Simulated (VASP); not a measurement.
**CsCl (relaxed from the rock salt structure, space group Fm-3m): computed properties**

All values below come from PBEsol GGA, VASP's PBE PAW potentials (set 64) (plane waves; VASP).

```json
{
 "space_group": "Fm-3m (225)",
 "cell": "a = 6.9012 Å, b = 6.9012 Å, c = 6.9012 Å, α = 90.00°, β = 90.00°, γ = 90.00°",
 "volume_per_atom": "41.09 Å³/atom",
 "band gap (over mesh and band path)": "4.88 eV",
 "smallest direct gap (over mesh and band path)": "4.93 eV",
 "band_edge_character": "indirect, X to Γ",
 "density": "3.40 g/cm³"
}
```

CsCl is taken in the cubic space group Fm-3m (No. 225), the rock salt structure, Pearson symbol cF8. Conventional cell: a = 6.9012 Å, b = 6.9012 Å, c = 6.9012 Å, α = 90.00°, β = 90.00°, γ = 90.00°. Cs on 4a is surrounded by 6 Cl at 3.451 Å (octahedral). Cl on 4b is surrounded by 6 Cs at 3.451 Å (octahedral). (Neighbours: up to the widest gap in distance over summed covalent radii, below 1.35, at either atom; cation-cation and far metal-metal contacts left out.)
(The calculation used a cell of 2 atoms; values per cell refer to that cell.)

Unless said otherwise, spin-orbit coupling is left out, though it shifts the bands of the heavy elements here.

The structure was generated: CsCl was put into the rock salt type (Fm-3m), which need not be its known phase. It was relaxed first, which changed the volume by -21 %. Symmetry was kept, so distortions that lower it aren't found.
